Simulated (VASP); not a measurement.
Level of theory: r2SCAN meta-GGA, VASP's PBE PAW potentials (set 64) (plane waves; VASP).

Gaps are without spin-orbit coupling.

**Question.** Order these relaxed crystals by band gap, smallest first: BaTiO3, Pm-3m (221); CaCl2, Pnnm (58); CuI, Pc (7); NaH, Fm-3m (225).

**Answer.** CuI, Pc (7) (1.69 eV), BaTiO3, Pm-3m (221) (2.12 eV), NaH, Fm-3m (225) (4.44 eV), CaCl2, Pnnm (58) (6.02 eV)
